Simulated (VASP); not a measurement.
# CrO2: cell size against the level of theory, part 5 of 9

Which functional gives the lattice of CrO2 as experiment finds it, and is a dearer one worth its cost? The start is a cell from a database of measured crystal structures.

VASP 6.6.1, plane waves and PAW; the level of theory is named at each step.

So far. Step 5 (Magnetic order: antiferromagnetic, q = (1/2, 1/2, 1/2)): The energy lies +39.2 meV an atom from the first pattern. The run ends antiferromagnetic with a largest moment of 2.08 μB, and the mesh shows a gap of 0.26 eV.

**6. Magnetic order: antiferromagnetic, q = (1/2, 1/2, 0)**

Level of this step: LDA, DFT+U (Cr d 4 eV), spin-polarised from an antiferromagnetic start; plane waves and PAW (Cr_pv, O) (VASP).

Next, a pattern with opposite moments, which needs a doubled cell; q is given in the reciprocal vectors of the primitive cell.

File INCAR:

```
SYSTEM = CrO2
PREC = Accurate
ENCUT = 520
EDIFF = 1E-06
NELM = 100
ISMEAR = -1
SIGMA = 0.05
LREAL = .FALSE.
ALGO = Normal
GGA = CA
NBANDS = 66
ISPIN = 2
MAGMOM = 3 -3 3 -3 0 0 0 0 0 0 0 0
LDAU = .TRUE.
LDAUTYPE = 2
LDAUL = 2 -1
LDAUU = 4 0
LDAUJ = 0 0
LDAUPRINT = 1
LASPH = .TRUE.
LMAXMIX = 4
LORBIT = 11
LWAVE = .FALSE.
LCHARG = .FALSE.
KPAR = 8
ISIF = 2
```

File POSCAR:

```
CrO2
1.0
    8.8420000000      0.0000000000      0.0000000000
    4.4210000000      4.4210000000      0.0000000000
    0.0000000000      0.0000000000      2.9170000000
Cr O
4 8
Direct
    0.0000000000      0.0000000000      0.0000000000
    0.5000000000      0.0000000000      0.0000000000
    0.0000000000      0.5000000000      0.5000000000
    0.5000000000      0.5000000000      0.5000000000
    0.0000000000      0.3010000000      0.0000000000
    0.5000000000      0.3010000000      0.0000000000
    0.6990000000      0.8010000000      0.5000000000
    0.1990000000      0.8010000000      0.5000000000
    0.0000000000      0.6990000000      0.0000000000
    0.5000000000      0.6990000000      0.0000000000
    0.3010000000      0.1990000000      0.5000000000
    0.8010000000      0.1990000000      0.5000000000
```

File KPOINTS:

```
Automatic mesh
0
Gamma
5 5 8
0 0 0
```

The projector-augmented-wave data sets are Cr_pv and O (PBE family, release 64).

Started as:

```console
> mpirun -np 8 vasp_std
```

Output:

```text
[... set-up lines as in an earlier step ...]
 entering main loop
       N       E                     dE             d eps       ncg     rms          rms(c)
DAV:   1     0.132300639356E+04    0.13230E+04   -0.50770E+04 11880   0.165E+03
DAV:   2     0.261654298945E+02   -0.12968E+04   -0.11844E+04 12556   0.511E+02
DAV:   3    -0.121112559032E+03   -0.14728E+03   -0.14163E+03 12894   0.183E+02
DAV:   4    -0.125789659101E+03   -0.46771E+01   -0.46265E+01 13306   0.317E+01
DAV:   5    -0.125904704261E+03   -0.11505E+00   -0.11494E+00 16470   0.455E+00    0.604E+01
DAV:   6    -0.107649305876E+03    0.18255E+02   -0.17222E+02 14418   0.935E+01    0.464E+01
DAV:   7    -0.997922485935E+02    0.78571E+01   -0.57995E+01 12872   0.822E+01    0.266E+01
DAV:   8    -0.982467650817E+02    0.15455E+01   -0.96197E+00 12852   0.196E+01    0.139E+01
DAV:   9    -0.973385682899E+02    0.90820E+00   -0.24812E+00 14100   0.155E+01    0.730E+00
DAV:  10    -0.973919896563E+02   -0.53421E-01   -0.64604E-01 14900   0.690E+00    0.427E+00
DAV:  11    -0.974112250992E+02   -0.19235E-01   -0.16644E-01 14180   0.368E+00    0.243E+00
DAV:  12    -0.974262354110E+02   -0.15010E-01   -0.29496E-02 14508   0.149E+00    0.133E+00
DAV:  13    -0.974311478552E+02   -0.49124E-02   -0.56799E-03 14316   0.627E-01    0.505E-01
DAV:  14    -0.974324808403E+02   -0.13330E-02   -0.20497E-03 13770   0.502E-01    0.259E-01
DAV:  15    -0.974325997049E+02   -0.11886E-03   -0.71619E-04 13990   0.239E-01    0.133E-01
DAV:  16    -0.974327885313E+02   -0.18883E-03   -0.28549E-04 14934   0.114E-01    0.579E-02
DAV:  17    -0.974328352825E+02   -0.46751E-04   -0.72339E-05 14216   0.535E-02    0.308E-02
DAV:  18    -0.974328407141E+02   -0.54316E-05   -0.11384E-05 13478   0.249E-02    0.148E-02
DAV:  19    -0.974328404483E+02    0.26577E-06   -0.41045E-06 11184   0.131E-02
   1 F= -.97432840E+02 E0= -.97431954E+02  d E =-.177311E-02  mag=     0.0000
```

Wall time 95 s (8 MPI ranks of Intel Xeon 6975P-C (Granite Rapids), shared host); peak memory 4.5 GiB.

From OUTCAR (step 6):

```text
   k-points           NKPTS =     45   k-points in BZ     NKDIM =     45   number of bands    NBANDS=     66

   ENCUT  =  520.0 eV  38.22 Ry    6.18 a.u.  16.44 11.63  5.42*2*pi/ulx,y,z

   NELECT =      96.0000    total number of electrons

atom =   1  type =  1  l = 2

 onsite density matrix

spin component  1

  0.6086 -0.0000  0.2486  0.0000  0.0000
 -0.0000  0.6669 -0.0000  0.2781 -0.0000
  0.2486 -0.0000  0.7767  0.0000 -0.0000
  0.0000  0.2781  0.0000  0.6669 -0.0000
  0.0000 -0.0000 -0.0000 -0.0000  0.3654

spin component  2

  0.2574  0.0000 -0.1138 -0.0000 -0.0000
  0.0000  0.2073  0.0000 -0.1125  0.0000
 -0.1138  0.0000  0.1387 -0.0000  0.0000
 -0.0000 -0.1125 -0.0000  0.2073 -0.0000
 -0.0000  0.0000  0.0000 -0.0000  0.1277

 occupancies and eigenvectors

  o =  0.0697  v =  0.0000  0.0000  0.0000  0.0000  0.0000 -0.5186  0.0000 -0.8550 -0.0000  0.0000      0.0000  0.0000  0.0000  0.0000  0.0000  0.0000  0.0000  0.0000  0.0000  0.0000
  o =  0.0948  v =  0.0000  0.0000  0.0000  0.0000  0.0000  0.0000 -0.7071  0.0000 -0.7071  0.0000      0.0000  0.0000  0.0000  0.0000  0.0000  0.0000  0.0000  0.0000  0.0000  0.0000
  o =  0.1277  v =  0.0000  0.0000  0.0000  0.0000  0.0000 -0.0000 -0.0000 -0.0000 -0.0000 -1.0000      0.0000  0.0000  0.0000  0.0000  0.0000  0.0000  0.0000  0.0000  0.0000  0.0000
  o =  0.3198  v =  0.0000  0.0000  0.0000  0.0000  0.0000  0.0000 -0.7071 -0.0000  0.7071  0.0000      0.0000  0.0000  0.0000  0.0000  0.0000  0.0000  0.0000  0.0000  0.0000  0.0000
  o =  0.3264  v =  0.0000  0.0000  0.0000  0.0000  0.0000 -0.8550  0.0000  0.5186  0.0000  0.0000      0.0000  0.0000  0.0000  0.0000  0.0000  0.0000  0.0000  0.0000  0.0000  0.0000
  o =  0.3654  v = -0.0000 -0.0000  0.0000  0.0000  1.0000  0.0000  0.0000  0.0000  0.0000  0.0000      0.0000  0.0000  0.0000  0.0000  0.0000  0.0000  0.0000  0.0000  0.0000  0.0000
  o =  0.3888  v =  0.0000 -0.7071 -0.0000  0.7071 -0.0000  0.0000  0.0000  0.0000  0.0000  0.0000      0.0000  0.0000  0.0000  0.0000  0.0000  0.0000  0.0000  0.0000  0.0000  0.0000
  o =  0.4302  v =  0.8125  0.0000 -0.5830 -0.0000  0.0000  0.0000  0.0000  0.0000  0.0000  0.0000      0.0000  0.0000  0.0000  0.0000  0.0000  0.0000  0.0000  0.0000  0.0000  0.0000
  o =  0.9450  v =  0.0000  0.7071 -0.0000  0.7071  0.0000  0.0000  0.0000  0.0000  0.0000  0.0000      0.0000  0.0000  0.0000  0.0000  0.0000  0.0000  0.0000  0.0000  0.0000  0.0000
  o =  0.9551  v =  0.5830 -0.0000  0.8125  0.0000 -0.0000  0.0000  0.0000  0.0000  0.0000  0.0000      0.0000  0.0000  0.0000  0.0000  0.0000  0.0000  0.0000  0.0000  0.0000  0.0000

atom =   2  type =  1  l = 2

 onsite density matrix

spin component  1

  0.2574  0.0000 -0.1138 -0.0000  0.0000
  0.0000  0.2073  0.0000 -0.1125  0.0000
 -0.1138  0.0000  0.1387  0.0000  0.0000
 -0.0000 -0.1125  0.0000  0.2073  0.0000
  0.0000  0.0000  0.0000  0.0000  0.1277

spin component  2

  0.6086  0.0000  0.2486  0.0000  0.0000
  0.0000  0.6669 -0.0000  0.2781 -0.0000
  0.2486 -0.0000  0.7767  0.0000 -0.0000
  0.0000  0.2781  0.0000  0.6669 -0.0000
  0.0000 -0.0000 -0.0000 -0.0000  0.3654

 occupancies and eigenvectors

  o =  0.0697  v = -0.5186 -0.0000 -0.8550 -0.0000  0.0000  0.0000  0.0000  0.0000  0.0000  0.0000      0.0000  0.0000  0.0000  0.0000  0.0000  0.0000  0.0000  0.0000  0.0000  0.0000
  o =  0.0948  v =  0.0000 -0.7071  0.0000 -0.7071 -0.0000  0.0000  0.0000  0.0000  0.0000  0.0000      0.0000  0.0000  0.0000  0.0000  0.0000  0.0000  0.0000  0.0000  0.0000  0.0000
  o =  0.1277  v = -0.0000  0.0000 -0.0000 -0.0000 -1.0000  0.0000  0.0000  0.0000  0.0000  0.0000      0.0000  0.0000  0.0000  0.0000  0.0000  0.0000  0.0000  0.0000  0.0000  0.0000
  o =  0.3198  v =  0.0000 -0.7071 -0.0000  0.7071 -0.0000  0.0000  0.0000  0.0000  0.0000  0.0000      0.0000  0.0000  0.0000  0.0000  0.0000  0.0000  0.0000  0.0000  0.0000  0.0000
[...]
o =  0.2853  v =  0.0000  0.0000  0.0000  0.0000  0.0000  0.0000 -0.0000  0.0000  0.0000 -1.0000      0.0000  0.0000  0.0000  0.0000  0.0000  0.0000  0.0000  0.0000  0.0000  0.0000
  o =  0.3157  v =  0.0000 -0.7071 -0.0000 -0.7071 -0.0000  0.0000  0.0000  0.0000  0.0000  0.0000      0.0000  0.0000  0.0000  0.0000  0.0000  0.0000  0.0000  0.0000  0.0000  0.0000
  o =  0.3431  v = -0.8501 -0.0000 -0.5267 -0.0000 -0.0000  0.0000  0.0000  0.0000  0.0000  0.0000      0.0000  0.0000  0.0000  0.0000  0.0000  0.0000  0.0000  0.0000  0.0000  0.0000
  o =  0.4077  v =  0.0000  0.0000  0.0000  0.0000  0.0000  0.0000 -0.7071  0.0000 -0.7071  0.0000      0.0000  0.0000  0.0000  0.0000  0.0000  0.0000  0.0000  0.0000  0.0000  0.0000
  o =  0.4357  v =  0.0000  0.0000  0.0000  0.0000  0.0000 -0.8160 -0.0000 -0.5780 -0.0000 -0.0000      0.0000  0.0000  0.0000  0.0000  0.0000  0.0000  0.0000  0.0000  0.0000  0.0000
  o =  0.9222  v =  0.0000  0.0000  0.0000  0.0000  0.0000  0.0000 -0.7071 -0.0000  0.7071  0.0000      0.0000  0.0000  0.0000  0.0000  0.0000  0.0000  0.0000  0.0000  0.0000  0.0000
  o =  0.9519  v =  0.0000  0.0000  0.0000  0.0000  0.0000 -0.5780  0.0000  0.8160  0.0000  0.0000      0.0000  0.0000  0.0000  0.0000  0.0000  0.0000  0.0000  0.0000  0.0000  0.0000

 E-fermi :   4.9785

 spin component 1
 k-point     1 :       0.0000    0.0000    0.0000
  band No.  band energies     occupation
    ...
     44       3.2428      1.00000
     45       3.7820      1.00000
     46       4.1722      1.00000
     47       4.1884      1.00000
     48       4.7147      0.99491
     49       5.2829      0.00226
     50       6.3134      0.00000
     51       6.6532      0.00000
     52       6.9240      0.00000
     53       7.1356      0.00000
    ...

 k-point     2 :       0.2000    0.0000    0.0000
  band No.  band energies     occupation
    ...
     44       3.4368      1.00000
     45       3.7829      1.00000
     46       3.8916      1.00000
     47       3.9792      1.00000
     48       4.6291      0.99908
     49       5.4637      0.00006
     50       6.6307      0.00000
     51       6.7121      0.00000
     52       6.9639      0.00000
     53       7.4020      0.00000
    ...

  Total       -4.5810362     -4.5810362     -2.1229078     -0.2020352      0.0000000      0.0000000
  in kB      -64.3675309    -64.3675309    -29.8286949     -2.8387699      0.0000000      0.0000000
  external PRESSURE =     -52.8545855 kB  Pullay stress =       0.0000000 kB

 POSITION                                       TOTAL-FORCE (eV/Angst)
 -----------------------------------------------------------------------------------
      0.00000      0.00000      0.00000        -0.000000      0.000000     -0.000000
      4.42100      0.00000      0.00000        -0.000000      0.000000      0.000000
      2.21050      2.21050      1.45850        -0.000000      0.000000     -0.000000
      6.63150      2.21050      1.45850        -0.000000      0.000000      0.000000
      1.33072      1.33072      0.00000        -0.026150     -0.026150     -0.000000
      5.75172      1.33072      0.00000        -0.026150     -0.026150      0.000000
      9.72178      3.54122      1.45850         0.259696     -0.259696     -0.000000
      5.30078      3.54122      1.45850         0.259696     -0.259696     -0.000000
      3.09028      3.09028      0.00000         0.026150      0.026150     -0.000000
      7.51128      3.09028      0.00000         0.026150      0.026150     -0.000000
      3.54122      0.87978      1.45850        -0.259696      0.259696     -0.000000
      7.96222      0.87978      1.45850        -0.259696      0.259696     -0.000000
 -----------------------------------------------------------------------------------
    total drift:                               -0.000000     -0.000000      0.000000

  FREE ENERGIE OF THE ION-ELECTRON SYSTEM (eV)
  ---------------------------------------------------
  free  energy   TOTEN  =       -97.4328404483 eV

  energy  without entropy=      -97.4310673341  energy(sigma->0) =      -97.43195389

 magnetization (x)
# of ion       s       p       d       tot
------------------------------------------
    1        0.015   0.021   2.143   2.179
    2       -0.015  -0.021  -2.143  -2.179
    3        0.018   0.021   1.997   2.036
    4       -0.018  -0.021  -1.997  -2.036
    5       -0.004  -0.086   0.000  -0.090
    6        0.004   0.086   0.000   0.090
    7        0.000  -0.023   0.000  -0.023
    8       -0.000   0.023   0.000   0.023
    9       -0.004  -0.086   0.000  -0.090
   10        0.004   0.086   0.000   0.090
   11        0.000  -0.023   0.000  -0.023
   12       -0.000   0.023   0.000   0.023
--------------------------------------------------
tot          0.000   0.000   0.000   0.000

[... 2 parts as in an earlier step ...]

[... 13 further parts left out ...]
```

This step gave:

```yaml
irreducible_k_points: 45
free_energy_toten: -97.4328 eV
energy_at_zero_smearing: -97.4320 eV
fermi_energy: 4.979 eV
pressure: -5.285 GPa
valence_top_at_k: 0.4, 0, 0.5
conduction_bottom_at_k: 0.4, 0, 0.375
least_direct_gap_at_k: 0.4, 0, 0.375
gap_on_the_k_mesh: 0.3262 eV
least_direct_gap_on_the_k_mesh: 0.5081 eV
```

Spin moment in the PAW sphere by atom:

| atom | spin moment in the PAW sphere (μB) |
| --- | --- |
| Cr1 | 2.18 |
| Cr2 | -2.18 |
| Cr3 | 2.04 |
| Cr4 | -2.04 |
| O5 | -0.09 |
| O6 | 0.09 |
| O7 | -0.02 |
| O8 | 0.02 |
| O9 | -0.09 |
| O10 | 0.09 |
| O11 | -0.02 |
| O12 | 0.02 |

Force by atom:

| atom | x (eV/Å) | y (eV/Å) | z (eV/Å) | size |
| --- | --- | --- | --- | --- |
| Cr1 | 0.000 | 0.000 | 0.000 | 0.000 |
| Cr2 | 0.000 | 0.000 | 0.000 | 0.000 |
| Cr3 | 0.000 | 0.000 | 0.000 | 0.000 |
| Cr4 | 0.000 | 0.000 | 0.000 | 0.000 |
| O5 | -0.026 | -0.026 | 0.000 | 0.037 |
| O6 | -0.026 | -0.026 | 0.000 | 0.037 |
| O7 | 0.260 | -0.260 | 0.000 | 0.367 |
| O8 | 0.260 | -0.260 | 0.000 | 0.367 |
| O9 | 0.026 | 0.026 | 0.000 | 0.037 |
| O10 | 0.026 | 0.026 | 0.000 | 0.037 |
| O11 | -0.260 | 0.260 | 0.000 | 0.367 |
| O12 | -0.260 | 0.260 | 0.000 | 0.367 |

The energy lies +38.6 meV an atom from the first pattern. The run ends antiferromagnetic with a largest moment of 2.18 μB, and the mesh shows a gap of 0.33 eV.

**7. The orders side by side**

This step: collinear orders at LDA, DFT+U (Cr d 4 eV); plane waves and PAW (VASP 6.6.1).

Derived from the runs above.

Patterns, by row:

| start | atoms | energy less that of the first (meV/atom) | largest site moment (μB) | end state |
| --- | --- | --- | --- | --- |
| ferromagnetic | 6 | 0 | 2.32 | ferromagnetic |
| antiferromagnetic within the cell | 6 | 57.4 | 2.01 | antiferromagnetic |
| antiferromagnetic, q = (0, 0, 1/2) | 12 | 42.6 | 2.07 | antiferromagnetic |
| antiferromagnetic, q = (1/2, 1/2, 1/2) | 12 | 39.2 | 2.08 | antiferromagnetic |
| antiferromagnetic, q = (1/2, 1/2, 0) | 12 | 38.6 | 2.18 | antiferromagnetic |

The session goes on in the lowest magnetic state found: ferromagnetic. The next one lies 38.6 meV an atom higher. The search used LDA + U; the runs below name their own level.

[end of part 5 of 9]

[Lines on the potential files, build, host, timing and source positions are cut from VASP's logs without a mark.]

[Logs are printed without paths, hosts, clocks, repeated set-up lines and the standing remarks that a program may print on its own settings, such as how far it seeks lower states.]

[Hosts, paths, dates, database ids (printed as entryN), source tags and the programs' standing remarks are cut or masked in the printed files.]

[A measured line is paired with the nearest computed mode of its activity, which favours agreement.]

[In band tables of VASP the shares of atoms and orbitals are scaled to a sum of 1 inside the atoms' spheres.]
